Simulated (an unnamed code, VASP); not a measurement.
# Cross-check of Hf3Pt7O6 (t-HfO2(111) on Pt(111), periodic, layer 7.7 A thick) between VASP and the unnamed code

One calculation is typed for both programs; each brings its own data sets. How far apart do they land? Of the first pair: The structure shown is the start of the unnamed-code relaxation below; VASP solves that cell, so the two are compared at the walk's first step.

Calculated with the unnamed code; plane waves, with VASP 6.6.1 beside it; PBE.

### Step 1. The starting structure

The cell holds 64 atoms: 28 Pt, 24 O and 12 Hf. Its edges and angles: a = 7.427 Å, b = 7.427 Å, c = 18.478 Å, α = 90.0°, β = 90.0°, γ = 60.0°. It derives from HfO2. As first built, before any earlier steps moved the atoms or strained the cell (in the runner's words): t-HfO2(111) slab, 3 repeats (7.7 A between outer planes), strained in the plane by up to 3.4 % to a cell of 48 A^2 of Pt(111) (4 repeats); periodic, two interfaces; starting gap 1.9 A. Of 4 lateral registries the lowest after a short relaxation was kept. Relaxed with the MACE-MP-0b2 potential, the cell's length along the normal too. Lattice constants are starting values near those of PBE. The structure's axis is c.

### Step 2. The unnamed code: relaxation, PBE

The unnamed code runs on its default PAW (the set named soft_2) files.

The two programs are compared at the cell with which this relaxation starts, whose forces are those of its first step.

Input file input.yaml:

```yaml
crystal:
  lattice:
    - [7.42719, 0.0, 0.0]
    - [3.71359, 6.43214, 0.0]
    - [0.0, 0.0, 18.4778]
  atoms:
    - { symbol: Pt, position: [0.87367, 0.46794, 0.99857] }
    - { symbol: Pt, position: [0.84039, 0.70524, 0.12604] }
    - { symbol: Pt, position: [0.65604, 0.66325, 0.24806] }
    - { symbol: Pt, position: [0.90192, 0.48281, 0.3733] }
    - { symbol: Pt, position: [0.44976, 0.59719, 0.99936] }
    - { symbol: Pt, position: [0.4158, 0.84767, 0.1205] }
    - { symbol: Pt, position: [0.22979, 0.80852, 0.24615] }
    - { symbol: Pt, position: [0.47409, 0.63069, 0.37432] }
    - { symbol: Pt, position: [0.73501, 0.18696, 0.99261] }
    - { symbol: Pt, position: [0.70062, 0.41524, 0.1283] }
    - { symbol: Pt, position: [0.51278, 0.37539, 0.25363] }
    - { symbol: Pt, position: [0.76447, 0.19313, 0.3735] }
    - { symbol: Pt, position: [0.30474, 0.3193, 0.99862] }
    - { symbol: Pt, position: [0.27377, 0.56127, 0.12702] }
    - { symbol: Pt, position: [0.08731, 0.51876, 0.24853] }
    - { symbol: Pt, position: [0.32697, 0.32939, 0.37467] }
    - { symbol: Pt, position: [0.60003, 0.89665, 0.00044] }
    - { symbol: Pt, position: [0.5548, 0.13229, 0.12543] }
    - { symbol: Pt, position: [0.37614, 0.08883, 0.25361] }
    - { symbol: Pt, position: [0.62396, 0.90208, 0.38193] }
    - { symbol: Pt, position: [0.15755, 0.03536, 0.00304] }
    - { symbol: Pt, position: [0.12995, 0.27, 0.12403] }
    - { symbol: Pt, position: [0.94834, 0.23081, 0.25065] }
    - { symbol: Pt, position: [0.1866, 0.04204, 0.38274] }
    - { symbol: Pt, position: [0.02556, 0.7413, 0.0016] }
    - { symbol: Pt, position: [0.97825, 0.99195, 0.12622] }
    - { symbol: Pt, position: [0.79828, 0.95178, 0.25474] }
    - { symbol: Pt, position: [0.05288, 0.75875, 0.37563] }
    - { symbol: O, position: [0.31387, 0.33714, 0.48695] }
    - { symbol: O, position: [0.71739, 0.74065, 0.50967] }
    - { symbol: Hf, position: [0.0445, 0.59998, 0.52067] }
    - { symbol: Hf, position: [0.08289, 0.04377, 0.52861] }
    - { symbol: O, position: [0.90465, 0.91602, 0.55525] }
    - { symbol: O, position: [0.95341, 0.36026, 0.56172] }
    - { symbol: O, position: [0.06069, 0.58814, 0.62907] }
    - { symbol: O, position: [0.09906, 0.01016, 0.64761] }
    - { symbol: Hf, position: [0.94893, 0.85223, 0.69033] }
    - { symbol: Hf, position: [0.94308, 0.39482, 0.67773] }
    - { symbol: O, position: [0.25377, 0.24898, 0.70854] }
    - { symbol: O, position: [0.84296, 0.65531, 0.74254] }
    - { symbol: O, position: [0.94768, 0.89292, 0.80608] }
    - { symbol: O, position: [0.99957, 0.3262, 0.82263] }
    - { symbol: Hf, position: [0.31618, 0.16537, 0.852] }
    - { symbol: Hf, position: [0.86108, 0.64317, 0.85019] }
    - { symbol: O, position: [0.18344, 0.51358, 0.85749] }
    - { symbol: O, position: [0.59985, 0.90523, 0.88852] }
    - { symbol: O, position: [0.74748, 0.23984, 0.48453] }
    - { symbol: O, position: [0.28203, 0.71013, 0.52544] }
    - { symbol: Hf, position: [0.60101, 0.5385, 0.53116] }
    - { symbol: Hf, position: [0.58436, 0.0841, 0.53242] }
    - { symbol: O, position: [0.35817, 0.02272, 0.56565] }
    - { symbol: O, position: [0.5369, 0.33725, 0.59409] }
    - { symbol: O, position: [0.61793, 0.61927, 0.63623] }
    - { symbol: O, position: [0.63728, 0.0003, 0.65965] }
    - { symbol: Hf, position: [0.41066, 0.91033, 0.67503] }
    - { symbol: Hf, position: [0.47255, 0.34268, 0.70046] }
    - { symbol: O, position: [0.78059, 0.26083, 0.7277] }
    - { symbol: O, position: [0.29131, 0.64488, 0.73144] }
    - { symbol: O, position: [0.36852, 0.92165, 0.78344] }
    - { symbol: O, position: [0.53518, 0.22294, 0.80768] }
    - { symbol: Hf, position: [0.81331, 0.20385, 0.84286] }
    - { symbol: Hf, position: [0.30086, 0.7138, 0.83985] }
    - { symbol: O, position: [0.61684, 0.53865, 0.84913] }
    - { symbol: O, position: [0.15449, 0.00026, 0.8918] }
kpoints:
  mp_grid: { grid: [3, 3, 1] }
hamiltonian:
  xc: pbe
scf:
  occupations: { method: fermi_dirac, width: 0.1 }
output:
  forces: true
relax:
  f_tol: 0.04
  max_steps: 150
  cell: { fix: [a, b, alpha, beta, gamma] }
```

The run is started by

```console
> dft run input.yaml --threads 5 --pin off --max-ram 76800MiB --backend cuda --events-out ev --progress --plain --runs-dir out
```

Numbers of over 12 decimals in the logs are rounded to 6 here.

The log of the run:

```text
Engine: dft, x86_64-unknown-linux-gnu
Pseudopotentials: kind: paw
Pseudopotential: Pt, paw, valence charge 18, recommended cutoff 420 eV (normal), Pt.paw
Pseudopotential: O, paw, valence charge 6, recommended cutoff 420 eV (normal), O.paw
Pseudopotential: Hf, paw, valence charge 26, recommended cutoff 420 eV (normal), Hf.paw
Functional definition: PBE
  parameter kappa = 0.804
  parameter beta = 0.066725
  exchange = pbe_x(kappa = kappa, mu = beta*pi^2/3)
  correlation = pbe_c(beta = beta)
device memory: the entry about to start is reckoned to put 19.5 GiB on a device that reports 60.3 GiB free
GPU FFT provider: cuFFT
GPU libraries: cuBLAS 13.8.2, cuFFT 12.4.0, cuSOLVER 12.3.4
Crystal: 64 atoms, lattice volume = 882.735 Å³
Basis set: ecut = 420 eV, 17341 PW (Γ), exchange–correlation on 100×100×250 points (8 copies of the dense FFT grid, shifted against one another)
Bands: 576, of which v1, the nominal top of the filled ones, is band 480 counted from 1 (479 counted from 0)
Symmetry: 1 space group operations
Space group: P1 (ITA 1), of the structure as read, at distance tolerance 9.6e-5 Å
k-points: 5 of 9 (time reversal used)
Non-local potential: Pt, projectors of the file, l = 0: 3, l = 1: 2, l = 2: 2, l = 3: 1
Non-local potential: O, projectors of the file, l = 0: 2, l = 1: 2, l = 2: 1
Non-local potential: Hf, projectors of the file, l = 0: 3, l = 1: 2, l = 2: 2, l = 3: 3
PAW form: soft (Blöchl's): semilocal exchange-correlation on the pseudo side does not see the compensation charge
PAW one-centre angular grid: Pt, 590 points (default); XC on 64 Gauss nodes
PAW one-centre angular grid: O, 110 points (default); XC on 64 Gauss nodes
PAW one-centre angular grid: Hf, 590 points (default); XC on 64 Gauss nodes
Initial density: superposition of atomic densities (neutral atoms: chi_scale 0, normalization atom), corrected by the library's trained network
Initial wavefunctions: pseudopotential atomic-orbital guess
GPU buffer pool allocated for 312500 grid points (all kernels)
GPU transforms: local potential and band sums: pruned to the plane-wave sphere, on 50×50×125
Functional: x = pbe(κ = 0.804, μ = 0.219515), c = pbe(β = 0.066725)
SCF iter   1: F=—  HF=-552971.806831 eV  |F-HF|=—  |Δ(HF+E_count)|=         —  Δρ=9.36e-3  dr2=9.78e0  ethr=1.77e-3  ⟨swp⟩=5.0  Hψ=8722  notcnv=0  defer=277
preconditioner: auto → LDOS  [metal: Δε(μ)=0.011 eV  Ē_g=13.669 eV  σ=0.100 eV  W_gap=0.03  n_scr=310 (ndim 8)  ℏωp=33.3 eV  f_vac=0.020  D(μ)=44.95/eV (n_scr^D=424)  β→1.0]
SCF iter   2: F=—  HF=-552971.797122 eV  |F-HF|=—  |Δ(HF+E_count)|=   9.71e-3  Δρ=1.30e-2  dr2=5.98e0  ethr=1.02e-3  ⟨swp⟩=2.0  Hψ=3570  notcnv=0  defer=313
SCF iter   3: F=—  HF=-552971.070797 eV  |F-HF|=—  |Δ(HF+E_count)|=   7.26e-1  Δρ=3.88e-3  dr2=2.35e-1  ethr=6.23e-4  ⟨swp⟩=2.0  Hψ=3367  notcnv=0  defer=354
SCF iter   4: F=—  HF=-552971.046656 eV  |F-HF|=—  |Δ(HF+E_count)|=   2.41e-2  Δρ=2.32e-3  dr2=8.01e-2  ethr=2.45e-5  ⟨swp⟩=2.0  Hψ=4134  notcnv=0  defer=354
SCF iter   5: F=—  HF=-552971.041295 eV  |F-HF|=—  |Δ(HF+E_count)|=   5.36e-3  Δρ=7.30e-4  dr2=1.21e-2  ethr=8.34e-6  ⟨swp⟩=2.0  Hψ=4120  notcnv=0  defer=354
SCF iter   6: F=—  HF=-552971.026340 eV  |F-HF|=—  |Δ(HF+E_count)|=   1.50e-2  Δρ=4.44e-4  dr2=2.63e-3  ethr=1.26e-6  ⟨swp⟩=2.0  Hψ=4095  notcnv=0  defer=354
SCF iter   7: F=—  HF=-552971.029221 eV  |F-HF|=—  |Δ(HF+E_count)|=   2.88e-3  Δρ=2.03e-4  dr2=9.77e-4  ethr=2.74e-7  ⟨swp⟩=2.0  Hψ=4082  notcnv=0  defer=354
SCF iter   8: F=—  HF=-552971.025959 eV  |F-HF|=—  |Δ(HF+E_count)|=   3.26e-3  Δρ=9.50e-5  dr2=1.50e-4  ethr=1.02e-7  ⟨swp⟩=2.0  Hψ=3911  notcnv=0  defer=354
SCF iter   9: F=—  HF=-552971.031760 eV  |F-HF|=—  |Δ(HF+E_count)|=   5.80e-3  Δρ=5.06e-5  dr2=4.84e-5  ethr=1.56e-8  ⟨swp⟩=2.0  Hψ=4081  notcnv=0  defer=354
SCF iter  10: F=—  HF=-552971.031746 eV  |F-HF|=—  |Δ(HF+E_count)|=   1.44e-5  Δρ=2.39e-5  dr2=1.36e-5  ethr=5.04e-9  ⟨swp⟩=2.0  Hψ=4120  notcnv=0  defer=354
SCF iter  11: F=—  HF=-552971.031745 eV  |F-HF|=—  |Δ(HF+E_count)|=   6.17e-7  Δρ=1.17e-5  dr2=2.13e-6  ethr=1.42e-9  ⟨swp⟩=2.0  Hψ=3203  notcnv=0  defer=354
SCF iter  12: F=—  HF=-552971.031745 eV  |F-HF|=—  |Δ(HF+E_count)|=   1.08e-7  Δρ=6.65e-6  dr2=7.42e-7  ethr=2.21e-10  ⟨swp⟩=2.0  Hψ=3930  notcnv=0  defer=354
SCF iter  13: F=—  HF=-552971.031745 eV  |F-HF|=—  |Δ(HF+E_count)|=   5.56e-8  Δρ=2.91e-6  dr2=1.39e-7  ethr=7.72e-11  ⟨swp⟩=2.0  Hψ=3910  notcnv=0  defer=354
SCF iter  14: F=-552971.031745 eV  HF=-552971.031745 eV  |F-HF|=3.09e-8  |Δ(HF+E_count)|=   1.06e-8  Δρ=1.60e-6  dr2=3.53e-8  ethr=1.04e-11  ⟨swp⟩=3.0  Hψ=7033  notcnv=0
SCF 1 converged in 14 iterations: F = -552971.031745 eV  dr2 = 3.53e-8
  greatest PAW one-centre occupation: 1.000 electrons in one spin orbital (limit 2), on the Pt atom at site 20 (counted from 0), in its partial waves of l = 0
[...]
--- Relaxed structure (15 steps of the walk, 12 accepted, 2 SCFs on fresh bases) ---
  F+E_penalty+E_count = -552971.87943789 eV   max|allowed force component| = 2.529e-2 eV/Å   (the final SCF, on the basis selected at the relaxed cell)
  cell:  # Å, volume = 894.9408 Å³
    - [7.42719, 0, 0]
    - [3.71359, 6.43214, 0]
    - [0, 0, 18.733300]
  atoms:
    - { symbol: Pt, position: [0.908470, 0.442788, 1.003236] }
    - { symbol: Pt, position: [0.864400, 0.681996, 0.127412] }
    - { symbol: Pt, position: [0.675403, 0.642865, 0.248513] }
    - { symbol: Pt, position: [0.911839, 0.457094, 0.370955] }
    - { symbol: Pt, position: [0.484838, 0.575176, 1.005877] }
    - { symbol: Pt, position: [0.439851, 0.826654, 0.127446] }
    - { symbol: Pt, position: [0.246245, 0.787473, 0.249832] }
    - { symbol: Pt, position: [0.480333, 0.604951, 0.371503] }
    - { symbol: Pt, position: [0.767144, 0.163327, 0.996207] }
    - { symbol: Pt, position: [0.724959, 0.392784, 0.128062] }
    - { symbol: Pt, position: [0.529769, 0.355288, 0.250641] }
    - { symbol: Pt, position: [0.765386, 0.175325, 0.373467] }
    - { symbol: Pt, position: [0.341095, 0.294162, 1.003223] }
    - { symbol: Pt, position: [0.296523, 0.537980, 0.129173] }
    - { symbol: Pt, position: [0.104675, 0.498848, 0.249077] }
    - { symbol: Pt, position: [0.332555, 0.315560, 0.375859] }
    - { symbol: Pt, position: [0.631226, 0.875378, 0.00199902] }
    - { symbol: Pt, position: [0.581740, 0.110201, 0.128772] }
    - { symbol: Pt, position: [0.394602, 0.065344, 0.257311] }
    - { symbol: Pt, position: [0.620859, 0.880365, 0.383830] }
    - { symbol: Pt, position: [0.192610, 0.00896691, 0.00761498] }
    - { symbol: Pt, position: [0.155600, 0.249318, 0.129005] }
    - { symbol: Pt, position: [0.963091, 0.209122, 0.249264] }
    - { symbol: Pt, position: [0.188902, 0.027034, 0.381178] }
    - { symbol: Pt, position: [0.057542, 0.717821, 0.00491704] }
    - { symbol: Pt, position: [1.005414, 0.967056, 0.127626] }
    - { symbol: Pt, position: [0.816314, 0.929038, 0.252977] }
    - { symbol: Pt, position: [0.053102, 0.743572, 0.375386] }
    - { symbol: O, position: [0.313289, 0.346041, 0.485142] }
    - { symbol: O, position: [0.702668, 0.763811, 0.495755] }
    - { symbol: Hf, position: [0.041592, 0.605074, 0.519563] }
    - { symbol: Hf, position: [0.069353, 0.051434, 0.527131] }
    - { symbol: O, position: [0.890893, 0.922072, 0.562006] }
    - { symbol: O, position: [0.937096, 0.378774, 0.555863] }
    - { symbol: O, position: [0.074197, 0.582861, 0.628238] }
    - { symbol: O, position: [0.063351, 0.048230, 0.649319] }
    - { symbol: Hf, position: [0.934491, 0.860534, 0.683187] }
    - { symbol: Hf, position: [0.919725, 0.404069, 0.669848] }
    - { symbol: O, position: [0.226953, 0.258026, 0.703231] }
    - { symbol: O, position: [0.847138, 0.657646, 0.740430] }
    - { symbol: O, position: [0.945334, 0.938757, 0.792813] }
    - { symbol: O, position: [0.986100, 0.323452, 0.833408] }
    - { symbol: Hf, position: [0.301656, 0.176527, 0.857730] }
    - { symbol: Hf, position: [0.826920, 0.650310, 0.846587] }
    - { symbol: O, position: [0.130081, 0.571977, 0.868056] }
    - { symbol: O, position: [0.613432, 0.928747, 0.891757] }
    - { symbol: O, position: [0.743438, 0.234312, 0.482135] }
    - { symbol: O, position: [0.268268, 0.724858, 0.525085] }
    - { symbol: Hf, position: [0.587836, 0.549173, 0.526476] }
    - { symbol: Hf, position: [0.569981, 0.091156, 0.536157] }
    - { symbol: O, position: [0.339998, 0.036294, 0.566510] }
    - { symbol: O, position: [0.533072, 0.351152, 0.593467] }
    - { symbol: O, position: [0.614650, 0.650368, 0.628180] }
    - { symbol: O, position: [0.614290, 0.021515, 0.663567] }
    - { symbol: Hf, position: [0.383665, 0.924182, 0.675920] }
    - { symbol: Hf, position: [0.435109, 0.363214, 0.694853] }
    - { symbol: O, position: [0.731072, 0.321368, 0.727003] }
    - { symbol: O, position: [0.285620, 0.677031, 0.721322] }
    - { symbol: O, position: [0.376915, 0.936250, 0.784511] }
    - { symbol: O, position: [0.481794, 0.274457, 0.805388] }
    - { symbol: Hf, position: [0.770471, 0.227391, 0.836906] }
    - { symbol: Hf, position: [0.277569, 0.731852, 0.833253] }
    - { symbol: O, position: [0.590093, 0.558745, 0.856017] }
    - { symbol: O, position: [0.199340, -0.026643, 0.900222] }
```

Elapsed: 50 s, on 1 × NVIDIA H100 80GB HBM3 with 5 threads of AMD EPYC 7R13 (Zen 3), shared host; peak memory 1.4 GiB.

Reading the cycles: dr2 is the Hartree energy of the density residual (eV), the measure of convergence; HF is the Harris–Foulkes estimate of the energy, which meets the free energy F at convergence.

(Continued in part 2 of 2.)

[Lines on the potential files, build, host, timing and source positions are cut from VASP's logs without a mark.]

[Logs are printed without paths, hosts, clocks, repeated set-up lines and the standing remarks that a program may print on its own settings, such as how far it seeks lower states.]

[Hosts, paths, dates, database ids (printed as entryN), source tags and the programs' standing remarks are cut or masked in the printed files.]

[VASP runs that did not converge can be left out without a line of their own.]
